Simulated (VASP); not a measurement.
Here is the system:

```
CELL_PARAMETERS angstrom
     10.93707     0.00000     0.00000
      0.00000    10.93707     0.00000
      0.00000     0.00000    10.93707
ATOMIC_POSITIONS crystal
  Si 0.50000 0.00000 0.00000
  Si 0.62500 0.12500 0.12500
  Si 0.75000 0.25000 0.00000
  Si 0.87500 0.37500 0.12500
  Si 0.75000 0.00000 0.25000
  Si 0.87500 0.12500 0.37500
  Si 0.00000 0.00000 0.00000
  Si 0.12500 0.12500 0.12500
  Si 0.25000 0.25000 0.00000
  Si 0.37500 0.37500 0.12500
  Si 0.50000 0.50000 0.00000
  Si 0.62500 0.62500 0.12500
  Si 0.75000 0.75000 0.00000
  Si 0.87500 0.87500 0.12500
  Si 0.25000 0.00000 0.25000
  Si 0.37500 0.12500 0.37500
  Si 0.50000 0.25000 0.25000
  Si 0.62057 0.37168 0.37634
  Si 0.75000 0.50000 0.25000
  Si 0.87500 0.62500 0.37500
  Si 0.50000 0.00000 0.50000
  Si 0.62500 0.12500 0.62500
  Si 0.75000 0.25000 0.50000
  Si 0.87500 0.37500 0.62500
  Si 0.75000 0.00000 0.75000
  Si 0.87500 0.12500 0.87500
  Si 0.00000 0.50000 0.00000
  Si 0.12500 0.62500 0.12500
  Si 0.25000 0.75000 0.00000
  Si 0.37500 0.87500 0.12500
  Si 0.00000 0.25000 0.25000
  Si 0.12500 0.37500 0.37500
  Si 0.25000 0.50000 0.25000
  Si 0.37072 0.62222 0.37282
  Si 0.50000 0.75000 0.25000
  Si 0.62500 0.87500 0.37500
  Si 0.00000 0.00000 0.50000
  Si 0.12500 0.12500 0.62500
  Si 0.25000 0.25000 0.50000
  Si 0.37826 0.37049 0.62154
  Si 0.62763 0.62226 0.62447
  Si 0.75000 0.75000 0.50000
  Si 0.87500 0.87500 0.62500
  Si 0.25000 0.00000 0.75000
  Si 0.37500 0.12500 0.87500
  Si 0.50000 0.25000 0.75000
  Si 0.62500 0.37500 0.87500
  Si 0.75000 0.50000 0.75000
  Si 0.87500 0.62500 0.87500
  Si 0.00000 0.75000 0.25000
  Si 0.12500 0.87500 0.37500
  Si 0.00000 0.50000 0.50000
  Si 0.12500 0.62500 0.62500
  Si 0.25000 0.75000 0.50000
  Si 0.37500 0.87500 0.62500
  Si 0.00000 0.25000 0.75000
  Si 0.12500 0.37500 0.87500
  Si 0.25000 0.50000 0.75000
  Si 0.37500 0.62500 0.87500
  Si 0.50000 0.75000 0.75000
  Si 0.62500 0.87500 0.87500
  Si 0.00000 0.75000 0.75000
  Si 0.12500 0.87500 0.87500
  B  0.49807 0.50037 0.49645
```
Cell charge -2.

These are PBE GGA, VASP's PBE PAW potentials (set 64) (plane waves; VASP) values and carry that method's errors. Numerical set-up: PREC = Normal, LREAL = Auto, ISYM = 0, NELECT = 257.0, EDIFF = 1E-5, 400 eV cut-off, 1×1×1 Γ-centred mesh, Gaussian smearing of 0.050 eV, potentials Si B. Starting moments (MAGMOM): 64*0.0156. The cell's moment is fixed (NUPDOWN = 1).

The cell is charged, with a uniform compensating background. The supercell is sampled at Γ alone, which is coarse: total energies, pressure and levels can be off, energies of defects by several tenths of an eV.

**Question.** The ions are relaxed. Which structure does the run end with?

**Answer.** 
```
CELL_PARAMETERS angstrom
     10.93707     0.00000     0.00000
      0.00000    10.93707     0.00000
      0.00000     0.00000    10.93707
ATOMIC_POSITIONS crystal
  Si 0.49997 0.99971 0.99971
  Si 0.62416 0.12635 0.12630
  Si 0.74965 0.25025 0.00010
  Si 0.87346 0.37556 0.12642
  Si 0.74955 0.99993 0.25032
  Si 0.87320 0.12658 0.37580
  Si 0.99999 0.99998 0.99999
  Si 0.12464 0.12478 0.12464
  Si 0.25025 0.25021 0.99968
  Si 0.37517 0.37498 0.12542
  Si 0.49997 0.50001 0.99987
  Si 0.62465 0.62472 0.12576
  Si 0.74968 0.74960 0.99991
  Si 0.87534 0.87517 0.12460
  Si 0.25017 0.99955 0.25017
  Si 0.37512 0.12539 0.37510
  Si 0.50101 0.25404 0.25416
  Si 0.61033 0.38877 0.38907
  Si 0.74534 0.49843 0.25445
  Si 0.87412 0.62461 0.37518
  Si 0.49999 0.99980 0.49999
  Si 0.62480 0.12556 0.62475
  Si 0.74531 0.25439 0.49873
  Si 0.87428 0.37497 0.62459
  Si 0.74979 0.99962 0.74972
  Si 0.87535 0.12480 0.87533
  Si 0.99982 0.49993 0.99967
  Si 0.12633 0.62424 0.12618
  Si 0.25033 0.74952 0.99990
  Si 0.37578 0.87311 0.12633
  Si 0.99970 0.25016 0.25029
  Si 0.12546 0.37493 0.37521
  Si 0.25406 0.50095 0.25409
  Si 0.38890 0.61049 0.38901
  Si 0.49851 0.74529 0.25442
  Si 0.62458 0.87386 0.37527
  Si 0.99975 0.99990 0.49992
  Si 0.12650 0.12641 0.62411
  Si 0.25434 0.25415 0.50102
  Si 0.38935 0.38873 0.61028
  Si 0.61060 0.61040 0.61024
  Si 0.74549 0.74533 0.50120
  Si 0.87350 0.87307 0.62411
  Si 0.25038 0.99989 0.74957
  Si 0.37582 0.12652 0.87329
  Si 0.49884 0.25428 0.74544
  Si 0.62466 0.37505 0.87424
  Si 0.74547 0.50107 0.74539
  Si 0.87329 0.62422 0.87335
  Si 0.00002 0.74952 0.25023
  Si 0.12634 0.87316 0.37582
  Si 0.99995 0.49995 0.49999
  Si 0.12584 0.62462 0.62472
  Si 0.25436 0.74535 0.49863
  Si 0.37535 0.87380 0.62460
  Si 0.00015 0.25021 0.74959
  Si 0.12653 0.37561 0.87327
  Si 0.25467 0.49835 0.74525
  Si 0.37533 0.62466 0.87396
  Si 0.50146 0.74515 0.74526
  Si 0.62418 0.87300 0.87335
  Si 0.99995 0.74953 0.74970
  Si 0.12465 0.87516 0.87537
  B  0.49971 0.49966 0.49959
```
Cell charge -2. The cell ends with 1.00 μB, on the first 30 sites 0.00 0.00 0.00 0.00 0.00 0.00 0.00 0.00 0.00 0.00 0.00 0.00 0.00 0.00 0.00 0.00 0.00 0.00 0.01 0.00 0.00 0.00 0.00 0.00 0.00 0.00 0.00 0.00 0.00 0.00 μB.

**Question.** How much energy does the relaxation gain?

**Answer.** The energy (σ→0) changes by -22.2 meV/atom, in 10 ionic steps.

The cell is a supercell with a defect, built from Si (diamond): B_Si, charge -2. Boron is a single acceptor: the first extra electron fills its level, and the second sits at the bottom of the conduction band, spread over the cell. This is therefore not a true -2 state of the defect.
